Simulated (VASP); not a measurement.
## CoSi2: structure and properties in VASP

Wanted: the relaxed cell of CoSi2 and its properties. The steps: magnetic order: ferromagnetic, magnetic order: antiferromagnetic, q = (0, 0, 1/2), magnetic order: antiferromagnetic, q = (1/2, 1/2, 0), the orders side by side, relaxing cell and atoms (PBE + U), second relaxation, density, ELF and potential (PBE + U), bands along the symmetry lines (PBE + U), total and projected DOS (PBE + U), zone-centre phonons (PBE + U) and optical spectrum (PBE + U). The start is a cell from a database of measured crystal structures.

Calculated with VASP 6.6.1; PBE, DFT+U (Co d 4 eV), spin-polarised from a ferromagnetic start (one magnetic atom a cell); plane waves and PAW (Co, Si), in the first sound run; inputs show where later runs differ.

**1. Starting point**

It takes space group Fm-3m (No. 225, cubic). The conventional cell has a = 5.365 Å, b = 5.365 Å, c = 5.365 Å, α = 90.00°, β = 90.00°, γ = 90.00°. Nearest to Co lie 8 Si at 2.32 Å. Si has 4 Co at 2.32 Å nearest. Farther neighbours are not listed.

Structure file:

```
Co Si
1.0
     0.00000    2.68250    2.68250
     2.68250    0.00000    2.68250
     2.68250    2.68250    0.00000
Co Si
1 2
Direct
  0.00000 0.00000 0.00000
  0.25000 0.25000 0.25000
  0.75000 0.75000 0.75000
```

**2. Magnetic order: ferromagnetic**

The properties of a magnet depend on its order, so a few collinear patterns are compared first on the cell as listed, beginning with all moments parallel. PBE, the usual starting point, adds the gradient of the density. A Hubbard U penalises fractional filling of the localised shell, which semilocal functionals favour.

INCAR

```
SYSTEM = CoSi2
PREC = Accurate
ENCUT = 400
EDIFF = 1E-06
NELM = 100
ISMEAR = 0
SIGMA = 0.05
LREAL = .FALSE.
ALGO = Normal
GGA = PE
NBANDS = 18
ISPIN = 2
MAGMOM = 2 0 0
LDAU = .TRUE.
LDAUTYPE = 2
LDAUL = 2 -1
LDAUU = 4 0
LDAUJ = 0 0
LDAUPRINT = 1
LASPH = .TRUE.
LMAXMIX = 4
LORBIT = 11
LWAVE = .FALSE.
LCHARG = .FALSE.
KPAR = 8
ISIF = 2
```

POSCAR

```
CoSi2
1.0
    0.0000000000      2.6825000000      2.6825000000
    2.6825000000      0.0000000000      2.6825000000
    2.6825000000      2.6825000000      0.0000000000
Co Si
1 2
Direct
    0.0000000000      0.0000000000      0.0000000000
    0.2500000000      0.2500000000      0.2500000000
    0.7500000000      0.7500000000      0.7500000000
```

KPOINTS

```
Automatic mesh
0
Gamma
7 7 7
0 0 0
```

PAW data sets: Co and Si (PBE family, release 64).

Run with:

```console
$ mpirun -np 8 vasp_std
```

What it wrote:

```text
[banner, memory and clock lines left out]
running    8 mpi-ranks, on    1 nodes
 distrk:  each k-point on    1 cores,    8 groups
 distr:  one band on    1 cores,    1 groups

 POSCAR found type information on POSCAR CoSi
 POSCAR found :  2 types and       3 ions
|                                                                             |
|           W    W    AA    RRRRR   N    N  II  N    N   GGGG   !!!           |
|           W    W   A  A   R    R  NN   N  II  NN   N  G    G  !!!           |
|           W    W  A    A  R    R  N N  N  II  N N  N  G       !!!           |
|           W WW W  AAAAAA  RRRRR   N  N N  II  N  N N  G  GGG   !            |
|           WW  WW  A    A  R   R   N   NN  II  N   NN  G    G                |
|           W    W  A    A  R    R  N    N  II  N    N   GGGG   !!!           |
|                                                                             |
|     For optimal performance we recommend to set                             |
|       NCORE = 2 up to number-of-cores-per-socket                            |
|     NCORE specifies how many cores store one orbital (NPAR=cpu/NCORE).      |
|     This setting can greatly improve the performance of VASP for DFT.       |
|     The default, NCORE=1 might be grossly inefficient on modern             |
|     multi-core architectures or massively parallel machines. Do your        |
|     Unfortunately you need to use the default for GW and RPA                |
|     calculations (for HF NCORE is supported but not extensively tested      |
|     yet).                                                                   |
|                                                                             |

 LDA part: xc-table for (Slater+PW92), standard interpolation
 POSCAR, INCAR and KPOINTS ok, starting setup
 FFT: planning ... GRIDC
 FFT: planning ... GRID_SOFT
 FFT: planning ... GRID
 WAVECAR not read
 entering main loop
       N       E                     dE             d eps       ncg     rms          rms(c)
DAV:   1     0.608840470635E+02    0.60884E+02   -0.56410E+03  1448   0.726E+02
DAV:   2    -0.127197330884E+02   -0.73604E+02   -0.65611E+02  1546   0.172E+02
DAV:   3    -0.160819642477E+02   -0.33622E+01   -0.32968E+01  1800   0.422E+01
DAV:   4    -0.161325452546E+02   -0.50581E-01   -0.50513E-01  1680   0.476E+00
DAV:   5    -0.161337537048E+02   -0.12085E-02   -0.12084E-02  1752   0.762E-01    0.141E+01
DAV:   6    -0.188784329771E+02   -0.27447E+01   -0.11356E+01  1540   0.723E+01    0.144E+01
DAV:   7    -0.157941171944E+02    0.30843E+01   -0.63341E+00  1746   0.570E+01    0.371E+00
DAV:   8    -0.158174262975E+02   -0.23309E-01   -0.48918E-01  1802   0.585E+00    0.170E+00
DAV:   9    -0.158116091430E+02    0.58172E-02   -0.65193E-02  1826   0.359E+00    0.833E-01
DAV:  10    -0.158137503968E+02   -0.21413E-02   -0.42378E-03  1830   0.501E-01    0.337E-01
DAV:  11    -0.158152194208E+02   -0.14690E-02   -0.17467E-03  1874   0.541E-01    0.153E-01
DAV:  12    -0.158155914257E+02   -0.37200E-03   -0.57065E-04  1692   0.198E-01    0.690E-02
DAV:  13    -0.158156118017E+02   -0.20376E-04   -0.27116E-05  1890   0.457E-02    0.276E-02
DAV:  14    -0.158156264303E+02   -0.14629E-04   -0.10451E-05  1664   0.419E-02    0.104E-02
DAV:  15    -0.158156290825E+02   -0.26522E-05   -0.45238E-06  1742   0.206E-02    0.301E-03
DAV:  16    -0.158156292514E+02   -0.16891E-06   -0.26800E-07   824   0.540E-03
   1 F= -.15815629E+02 E0= -.15814610E+02  d E =-.203781E-02  mag=     0.0001
```

Run time: 16 s. Hardware: 8 MPI ranks of Intel Xeon Platinum 8259CL at 2.50GHz (Skylake/Cascade Lake), shared host; peak memory 1.4 GiB.

Lines that name or quote the potential files are left out of all logs, and their timing lines are given in words.

OUTCAR, selected parts (step 2):

```text
ion  position               nearest neighbor table
   1  0.000  0.000  0.000-   3 2.32   3 2.32   3 2.32   2 2.32   3 2.32   2 2.32   2 2.32   2 2.32

  LATTYP: Found a face centered cubic cell.
 ALAT       =     5.3650000000

 Subroutine GETGRP returns: Found 48 space group operations
 (whereof 48 operations were pure point group operations)

The static configuration has the point symmetry O_h .

 Found     20 irreducible k-points:

   k-points           NKPTS =     20   k-points in BZ     NKDIM =     20   number of bands    NBANDS=     18

   dimension x,y,z NGX =    28 NGY =   28 NGZ =   28
   dimension x,y,z NGXF=    56 NGYF=   56 NGZF=   56

   ENCUT  =  400.0 eV  29.40 Ry    5.42 a.u.   6.19  6.19  6.19*2*pi/ulx,y,z

   NELECT =      17.0000    total number of electrons

 k-points in reciprocal lattice and weights: Automatic mesh
   0.00000000  0.00000000  0.00000000       0.003
   0.14285714  0.00000000  0.00000000       0.023
   0.28571429  0.00000000  0.00000000       0.023
   0.42857143  0.00000000  0.00000000       0.023
   0.14285714  0.14285714  0.00000000       0.017
   0.28571429  0.14285714  0.00000000       0.070
   0.42857143  0.14285714  0.00000000       0.070
  -0.42857143  0.14285714  0.00000000       0.070
  -0.28571429  0.14285714  0.00000000       0.070
[...]
-0.42857143  0.42857143  0.14285714       0.070
  -0.28571429  0.42857143  0.14285714       0.070

atom =   1  type =  1  l = 2

 onsite density matrix

spin component  1

  0.7385 -0.0000 -0.0000  0.0000 -0.0000
 -0.0000  0.7385  0.0000  0.0000  0.0000
 -0.0000  0.0000  0.8447  0.0000  0.0000
  0.0000  0.0000  0.0000  0.7385  0.0000
 -0.0000  0.0000  0.0000  0.0000  0.8447

spin component  2

  0.7384 -0.0000 -0.0000  0.0000 -0.0000
 -0.0000  0.7384  0.0000  0.0000  0.0000
 -0.0000  0.0000  0.8447  0.0000  0.0000
  0.0000  0.0000  0.0000  0.7384  0.0000
 -0.0000  0.0000  0.0000  0.0000  0.8447

 occupancies and eigenvectors

  o =  0.7384  v =  0.0000  0.0000  0.0000  0.0000  0.0000  0.0000  0.9244  0.0000  0.3814 -0.0000      0.0000  0.0000  0.0000  0.0000  0.0000  0.0000  0.0000  0.0000  0.0000  0.0000
  o =  0.7384  v =  0.0000  0.0000  0.0000  0.0000  0.0000  0.0000 -0.3814  0.0000  0.9244  0.0000      0.0000  0.0000  0.0000  0.0000  0.0000  0.0000  0.0000  0.0000  0.0000  0.0000
  o =  0.7384  v =  0.0000  0.0000  0.0000  0.0000  0.0000  1.0000  0.0000  0.0000  0.0000  0.0000      0.0000  0.0000  0.0000  0.0000  0.0000  0.0000  0.0000  0.0000  0.0000  0.0000
  o =  0.7385  v =  0.0000 -0.9252  0.0000 -0.3794  0.0000  0.0000  0.0000  0.0000  0.0000  0.0000      0.0000  0.0000  0.0000  0.0000  0.0000  0.0000  0.0000  0.0000  0.0000  0.0000
  o =  0.7385  v =  1.0000  0.0000  0.0000  0.0000  0.0000  0.0000  0.0000  0.0000  0.0000  0.0000      0.0000  0.0000  0.0000  0.0000  0.0000  0.0000  0.0000  0.0000  0.0000  0.0000
  o =  0.7385  v =  0.0000 -0.3794  0.0000  0.9252  0.0000  0.0000  0.0000  0.0000  0.0000  0.0000      0.0000  0.0000  0.0000  0.0000  0.0000  0.0000  0.0000  0.0000  0.0000  0.0000
  o =  0.8447  v =  0.0000  0.0000  0.0000  0.0000  0.0000  0.0000  0.0000 -0.0726 -0.0000  0.9974      0.0000  0.0000  0.0000  0.0000  0.0000  0.0000  0.0000  0.0000  0.0000  0.0000
  o =  0.8447  v =  0.0000  0.0000  0.0000  0.0000  0.0000  0.0000 -0.0000  0.9974 -0.0000  0.0726      0.0000  0.0000  0.0000  0.0000  0.0000  0.0000  0.0000  0.0000  0.0000  0.0000
  o =  0.8447  v =  0.0000  0.0000  0.9233 -0.0000 -0.3840  0.0000  0.0000  0.0000  0.0000  0.0000      0.0000  0.0000  0.0000  0.0000  0.0000  0.0000  0.0000  0.0000  0.0000  0.0000
  o =  0.8447  v =  0.0000 -0.0000 -0.3840  0.0000 -0.9233  0.0000  0.0000  0.0000  0.0000  0.0000      0.0000  0.0000  0.0000  0.0000  0.0000  0.0000  0.0000  0.0000  0.0000  0.0000

 average (electrostatic) potential at core
       1 -77.5963       2 -79.6622       3 -79.6622

 E-fermi :   9.8647

 spin component 1
 k-point     1 :       0.0000    0.0000    0.0000
  band No.  band energies     occupation
    ...
      2       5.7213      1.00000
      3       5.7213      1.00000
      4       5.7213      1.00000
      5       7.4971      1.00000
      6       7.4971      1.00000
      7      10.6533      0.00000
      8      13.2612      0.00000
      9      13.2612      0.00000
     10      13.2612      0.00000
     11      13.5421      0.00000
    ...

 k-point     2 :       0.1429    0.0000    0.0000
  band No.  band energies     occupation
    ...
      2       5.0354      1.00000
      3       5.8293      1.00000
      4       5.8293      1.00000
      5       7.4332      1.00000
      6       7.4332      1.00000
      7      10.3677      0.00000
      8      11.6614      0.00000
      9      12.1266      0.00000
     10      12.1266      0.00000
     11      14.3267      0.00000
    ...

 k-point     3 :       0.2857    0.0000    0.0000
  band No.  band energies     occupation
    ...
      3       6.0391      1.00000
      4       6.0391      1.00000
      5       7.4400      1.00000
      6       7.4400      1.00000
      7       8.6585      1.00000
      8      10.8537      0.00000
      9      10.8537      0.00000
     10      12.3562      0.00000
     11      13.5711      0.00000
     12      13.5711      0.00000
    ...

 k-point     4 :       0.4286    0.0000    0.0000
  band No.  band energies     occupation
    ...
      5       7.7658      1.00000
      6       7.7788      1.00000
      7       7.7788      1.00000
      8       9.7627      0.99804
      9       9.7627      0.99804
     10      12.6199      0.00000
     11      13.2232      0.00000
     12      13.2232      0.00000
     13      14.2516      0.00000
     14      19.5826      0.00000
    ...

 k-point     5 :       0.1429    0.1429    0.0000
  band No.  band energies     occupation
    ...
      2       5.0990      1.00000
      3       5.7642      1.00000
      4       5.7642      1.00000
      5       7.1570      1.00000
      6       7.5928      1.00000
      7      10.9868      0.00000
      8      11.0170      0.00000
      9      11.0170      0.00000
     10      11.8861      0.00000
     11      13.7710      0.00000
    ...

 k-point     6 :       0.2857    0.1429    0.0000
  band No.  band energies     occupation
    ...
      3       5.8891      1.00000
      4       5.9384      1.00000
      5       6.8454      1.00000
      6       7.6806      1.00000
      7       9.0113      1.00000
      8      10.0475      0.00000
      9      10.6143      0.00000
     10      11.7653      0.00000
     11      14.1074      0.00000
     12      14.7448      0.00000
    ...

  Total       -1.2835439     -1.2835439     -1.2835439      0.0000000     -0.0000000      0.0000000
  in kB      -53.2687043    -53.2687043    -53.2687043      0.0000000     -0.0000000      0.0000000
  external PRESSURE =     -53.2687043 kB  Pullay stress =       0.0000000 kB

  energy-cutoff  :      400.00
  volume of cell :       38.61
      direct lattice vectors                 reciprocal lattice vectors
     0.000000000  2.682500000  2.682500000    -0.186393290  0.186393290  0.186393290
     2.682500000  0.000000000  2.682500000     0.186393290 -0.186393290  0.186393290
     2.682500000  2.682500000  0.000000000     0.186393290  0.186393290 -0.186393290

 POSITION                                       TOTAL-FORCE (eV/Angst)
 -----------------------------------------------------------------------------------
      0.00000      0.00000      0.00000        -0.000000     -0.000000     -0.000000
      1.34125      1.34125      1.34125        -0.000000     -0.000000     -0.000000
      4.02375      4.02375      4.02375         0.000000      0.000000      0.000000
 -----------------------------------------------------------------------------------
    total drift:                               -0.000000     -0.000000      0.000000

  FREE ENERGIE OF THE ION-ELECTRON SYSTEM (eV)
  ---------------------------------------------------
  free  energy   TOTEN  =       -15.8156292514 eV

  energy  without entropy=      -15.8135914458  energy(sigma->0) =      -15.81461035

 total charge
# of ion       s       p       d       tot
------------------------------------------
    1        0.523   0.689   7.766   8.979
    2        0.715   0.865   0.000   1.580
    3        0.715   0.865   0.000   1.580
--------------------------------------------------
tot          1.954   2.419   7.766  12.139

 magnetization (x)
# of ion       s       p       d       tot
------------------------------------------
    1       -0.000   0.000   0.000   0.000
    2       -0.000  -0.000   0.000  -0.000
    3       -0.000  -0.000   0.000  -0.000
--------------------------------------------------
tot         -0.000  -0.000   0.000   0.000

[... 6 further parts left out ...]
```

The k-mesh is coarse for a metal. A U on the itinerant d states of such a compound is hard to justify; it moves the bands at the Fermi level. At this level the cell is under a tension of 5.3 GPa, so at these settings it is away from equilibrium.

Numbers from this step:

| Property | Result |
| --- | --- |
| SCF cycles | 16 |
| electrons | 17 |
| bands | 18 |
| irreducible k-points | 20 |
| symmetry operations | 48 |
| free energy (TOTEN) | -15.82 eV |
| energy at zero smearing | -15.81 eV |
| Fermi energy | 9.865 eV |
| pressure | -5.327 GPa |
| metallic | yes |

The spin moment in the PAW sphere vanishes on all atoms.

The moments fall under 0.1 μB, and the mesh shows no gap.

(Part 1 of 8 ends here.)

[Lines on the potential files, build, host, timing and source positions are cut from VASP's logs without a mark.]

[Logs are printed without paths, hosts, clocks, repeated set-up lines and the standing remarks that a program may print on its own settings, such as how far it seeks lower states.]

[Hosts, paths, dates, database ids (printed as entryN), source tags and the programs' standing remarks are cut or masked in the printed files.]

[A measured line is paired with the nearest computed mode of its activity, which favours agreement.]

[In band tables of VASP the shares of atoms and orbitals are scaled to a sum of 1 inside the atoms' spheres.]
